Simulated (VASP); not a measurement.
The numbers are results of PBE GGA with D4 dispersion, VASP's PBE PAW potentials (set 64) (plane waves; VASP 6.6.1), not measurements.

Input for VASP

### INCAR
```
NELM = 100   # most electronic steps
LCHARG = .False.
LASPH = .True.
ENCUT = 520
PREC = Accurate
SYSTEM = CoGa
SIGMA = 0.05   # width (eV)
GGA = PE   # PBE
ALGO = Normal   # blocked Davidson
ICHARG = 11
LREAL = .False.
LWAVE = .False.
IVDW = 13   # D4
LMAXMIX = 4
ISMEAR = 0   # Gaussian
EDIFF = 1E-7
LORBIT = 11
```

File KPOINTS:
```
k-points along high-symmetry lines
15
Line-mode
Reciprocal
  0.000000   0.000000   0.000000 ! GAMMA
  0.000000   0.500000   0.000000 ! X

  0.000000   0.500000   0.000000 ! X
  0.500000   0.500000   0.000000 ! M

  0.500000   0.500000   0.000000 ! M
  0.000000   0.000000   0.000000 ! GAMMA

  0.000000   0.000000   0.000000 ! GAMMA
  0.500000   0.500000   0.500000 ! R

  0.500000   0.500000   0.500000 ! R
  0.000000   0.500000   0.000000 ! X

  0.500000   0.500000   0.500000 ! R
  0.500000   0.500000   0.000000 ! M
```

File POSCAR:
```
CoGa
1
    2.8470346148     0.0000000000     0.0000000000
    0.0000000000     2.8470346148     0.0000000000
    0.0000000000     0.0000000000     2.8470346148
Ga Co
1 1
Direct
  0.5000000000   0.5000000000   0.5000000000
  0.0000000000   0.0000000000   0.0000000000
```

POTCAR, in this order: Ga_d Co (PBE.64 set). Program: vasp_std. Read from the step before: CHGCAR.

Output

### OSZICAR
```
       N       E                     dE             d eps       ncg     rms          rms(c)
DAV:   1     0.999122452014E+02    0.99912E+02   -0.11026E+04  2844   0.270E+03
DAV:   2    -0.452620038439E+01   -0.10444E+03   -0.10179E+03  2805   0.355E+02
DAV:   3    -0.928364477466E+01   -0.47574E+01   -0.47339E+01  3330   0.805E+01
DAV:   4    -0.935174811979E+01   -0.68103E-01   -0.68086E-01  3584   0.883E+00
DAV:   5    -0.935363867138E+01   -0.18906E-02   -0.18905E-02  3447   0.123E+00
DAV:   6    -0.935375177108E+01   -0.11310E-03   -0.11310E-03  4001   0.221E-01
DAV:   7    -0.935375272200E+01   -0.95092E-06   -0.95026E-06  3516   0.214E-02
DAV:   8    -0.935375273574E+01   -0.13736E-07   -0.14755E-07  2951   0.260E-03
   1 F= -.10480412E+02 E0= -.10478946E+02  d E =-.293154E-02
```

OUTCAR:
```
 val. band max:       10.2921583358   @ k =   0.2500   0.5000   0.0000

 cond. band min:      10.3155253286   @ k =   0.2143   0.5000   0.0000



 k-point     1 :       0.0000    0.0000    0.0000
  band No.  band energies     occupation
      1      -5.0060      2.00000
      2      -5.0060      2.00000
      3      -4.6266      2.00000
      4      -4.6266      2.00000
      5      -4.6266      2.00000
      6      -2.1164      2.00000
      7       7.5686      2.00000
      8       7.5686      2.00000
      9       9.4682      2.00000
     10       9.4682      2.00000
     11       9.4682      2.00000
     12      15.5603      0.00000
     13      15.5603      0.00000
     14      15.5603      0.00000
     15      21.5009      0.00000

 k-point     2 :       0.0000    0.0357    0.0000
  band No.  band energies     occupation
      1      -5.0052      2.00000
      2      -5.0023      2.00000
      3      -4.6279      2.00000
      4      -4.6279      2.00000
      5      -4.6263      2.00000
      6      -2.0917      2.00000
      7       7.5649      2.00000
      8       7.5713      2.00000
      9       9.4506      2.00000
     10       9.4506      2.00000
     11       9.4683      2.00000
     12      15.3499      0.00000
     13      15.6051      0.00000
     14      15.6051      0.00000
     15      21.5050      0.00000

 k-point     3 :       0.0000    0.0714    0.0000
  band No.  band energies     occupation
      1      -5.0030      2.00000
      2      -4.9913      2.00000
      3      -4.6319      2.00000
      4      -4.6319      2.00000
      5      -4.6253      2.00000
      6      -2.0175      2.00000
      7       7.5517      2.00000
      8       7.5794      2.00000
      9       9.3996      2.00000
     10       9.3996      2.00000
     11       9.4684      2.00000
     12      14.8051      0.00000
     13      15.7377      0.00000
     14      15.7377      0.00000
     15      21.5169      0.00000

...
```

The density is held fixed in this step, so its total energy and stress have no physical meaning. The result is a metal: the printed band maximum and minimum are only the sampled levels next to the Fermi level, and their difference is no band gap.

The compound is CoGa in the CsCl type structure. It was relaxed first. The run is not spin-polarised, so no magnetic state was tried.
